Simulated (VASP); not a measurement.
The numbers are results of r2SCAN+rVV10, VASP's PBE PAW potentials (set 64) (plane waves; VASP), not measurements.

Input for VASP

**INCAR**
```
SYSTEM = Yb
PREC = Accurate
ENCUT = 520
EDIFF = 1E-7
NELM = 100
ALGO = Normal
LREAL = .FALSE.
LASPH = .TRUE.
ISMEAR = 0
SIGMA = 0.05
METAGGA = R2SCAN
LUSE_VDW = .TRUE.
BPARAM = 11.95
CPARAM = 0.0093
LMIXTAU = .TRUE.
LMAXMIX = 6
LWAVE = .FALSE.
LCHARG = .FALSE.
ISIF = 2
```

File POSCAR:
```
Yb
2.6969960
  0.0000000000   1.0000000708   1.0000000708
  1.0000000708   0.0000000000   1.0000000708
  1.0000000708   1.0000000708   0.0000000000
Yb
1
Direct
  0.0000000000   0.0000000000   0.0000000000
```

**KPOINTS**
```
kpoints
0
Gamma
9 9 9
```

POTCAR, in this order: Yb_2 (PBE.64 set). Program: vasp_std.

The resulting files:

**OSZICAR**
```
       N       E                     dE             d eps       ncg     rms          rms(c)
DAV:   1    -0.290681486515E+02   -0.29068E+02   -0.45366E+03   576   0.908E+02
DAV:   2    -0.332663907410E+02   -0.41982E+01   -0.41722E+01   656   0.505E+01
DAV:   3    -0.332966990381E+02   -0.30308E-01   -0.30307E-01   864   0.469E+00
DAV:   4    -0.332967641424E+02   -0.65104E-04   -0.65104E-04   680   0.155E-01
DAV:   5    -0.332967642360E+02   -0.93635E-07   -0.93691E-07   856   0.553E-03    0.944E+00
DAV:   6    -0.330742359739E+02    0.22253E+00   -0.38538E-01   560   0.604E+00    0.532E+00
DAV:   7    -0.332469629795E+02   -0.17273E+00   -0.88753E-02   560   0.374E+00    0.322E-01
DAV:   8    -0.331054853136E+02    0.14148E+00   -0.53715E-02   592   0.275E+00    0.887E-02
DAV:   9    -0.332087732825E+02   -0.10329E+00   -0.38030E-02   568   0.154E+00    0.937E-02
DAV:  10    -0.332083893030E+02    0.38398E-03   -0.13557E-04   744   0.118E-01    0.100E-01
DAV:  11    -0.331966765896E+02    0.11713E-01   -0.57290E-04   560   0.274E-01    0.135E-01
DAV:  12    -0.331950358605E+02    0.16407E-02   -0.15141E-04   680   0.122E-01    0.639E-02
DAV:  13    -0.331844232935E+02    0.10613E-01   -0.59400E-03   560   0.674E-01    0.155E-01
DAV:  14    -0.331844038057E+02    0.19488E-04   -0.53174E-05   776   0.625E-02    0.152E-01
DAV:  15    -0.331844119713E+02   -0.81656E-05   -0.35865E-06   592   0.180E-02    0.145E-01
DAV:  16    -0.331844794104E+02   -0.67439E-04   -0.62823E-05   608   0.459E-02    0.108E-01
DAV:  17    -0.331844666710E+02    0.12739E-04   -0.37948E-05   560   0.632E-02    0.639E-02
DAV:  18    -0.331844710697E+02   -0.43987E-05   -0.44551E-06   736   0.247E-02    0.442E-02
DAV:  19    -0.331844657170E+02    0.53527E-05   -0.27648E-06   560   0.150E-02    0.314E-02
DAV:  20    -0.331844610995E+02    0.46176E-05   -0.67764E-06   624   0.347E-02    0.726E-03
DAV:  21    -0.331844607839E+02    0.31557E-06   -0.17279E-06   592   0.107E-02    0.392E-03
DAV:  22    -0.331844604419E+02    0.34200E-06   -0.17853E-07   608   0.408E-03    0.365E-03
DAV:  23    -0.331844610136E+02   -0.57176E-06   -0.78329E-07   560   0.663E-03    0.834E-04
DAV:  24    -0.331844607440E+02    0.26966E-06   -0.84172E-08   560   0.404E-03    0.883E-04
DAV:  25    -0.331844606622E+02    0.81809E-07   -0.30963E-08   280   0.122E-03
   1 F= -.33184461E+02 E0= -.33184305E+02  d E =-.311705E-03
```

File OUTCAR:
```
------------------------ aborting loop because EDIFF is reached ----------------------------------------
  FORCE on cell =-STRESS in cart. coord.  units (eV):
  Direction    XX          YY          ZZ          XY          YZ          ZX
  --------------------------------------------------------------------------------------
  Total       -0.1150099     -0.1150099     -0.1150099      0.0000000      0.0000000     -0.0000000
  in kB       -4.6965059     -4.6965059     -4.6965059      0.0000000      0.0000000     -0.0000000
  external PRESSURE =      -4.6965059 kB  Pullay stress =       0.0000000 kB
  volume of cell :       39.23
      direct lattice vectors                 reciprocal lattice vectors
     0.000000000  2.696996191  2.696996191    -0.185391437  0.185391437  0.185391437
     2.696996191  0.000000000  2.696996191     0.185391437 -0.185391437  0.185391437
     2.696996191  2.696996191  0.000000000     0.185391437  0.185391437 -0.185391437
 POSITION                                       TOTAL-FORCE (eV/Angst)
 -----------------------------------------------------------------------------------
      0.00000      0.00000      0.00000         0.000000      0.000000      0.000000
 -----------------------------------------------------------------------------------
    total drift:                               -0.000000     -0.000000     -0.000000
  FREE ENERGIE OF THE ION-ELECTRON SYSTEM (eV)
  ---------------------------------------------------
  free  energy   TOTEN  =       -33.1844606622 eV

  energy  without entropy=      -33.1841489575  energy(sigma->0) =      -33.18430481
```
(Selected blocks of OUTCAR.)

File OUTCAR:
```
 val. band max:        1.2479686516   @ k =  -0.3333   0.4444   0.2222

 cond. band min:       1.3895909780   @ k =  -0.4444   0.2222   0.0000


 Fermi energy:         1.3210335175

 k-point     1 :       0.0000    0.0000    0.0000
  band No.  band energies     occupation
      1     -22.6216      2.00000
      2     -22.6215      2.00000
      3     -22.6215      2.00000
      4      -3.7383      2.00000
      5       4.8388      0.00000
      6       4.8388      0.00000
      7       4.8388      0.00000
      8       6.9558      0.00000

 k-point     2 :       0.1111    0.0000    0.0000
  band No.  band energies     occupation
      1     -22.6554      2.00000
      2     -22.6260      2.00000
      3     -22.6259      2.00000
      4      -3.4633      2.00000
      5       4.3800      0.00000
      6       4.9601      0.00000
      7       4.9601      0.00000
      8       6.7709      0.00000

 k-point     3 :       0.2222    0.0000    0.0000
  band No.  band energies     occupation
      1     -22.7400      2.00000
      2     -22.6371      2.00000
      3     -22.6370      2.00000
      4      -2.6862      2.00000
      5       3.4493      0.00000
      6       5.0602      0.00000
      7       5.0602      0.00000
      8       6.7281      0.00000

 k-point     4 :       0.3333    0.0000    0.0000
  band No.  band energies     occupation
      1     -22.8339      2.00000
      2     -22.6496      2.00000
      3     -22.6496      2.00000
      4      -1.5600      2.00000
      5       2.4826      0.00000
      6       4.8159      0.00000
      7       4.8159      0.00000
      8       7.4168      0.00000

 k-point     5 :       0.4444    0.0000    0.0000
  band No.  band energies     occupation
      1     -22.8940      2.00000
      2     -22.6578      2.00000
      3     -22.6578      2.00000
      4      -0.4376      2.00000
      5       1.6196      0.00000
      6       4.5868      0.00000
      7       4.5868      0.00000
...
```

The 4f electrons (a full, non-magnetic shell in divalent Yb) are frozen in the core of the potential, so the 4f levels are missing from the bands. Yb is a metal: the band edges printed above are only those found on the 9×9×9 mesh, and the small space between them is not to be taken as a real gap.

The compound is Yb in the fcc structure. This cell is one point of a volume scan, at 1.03 of the reference volume.
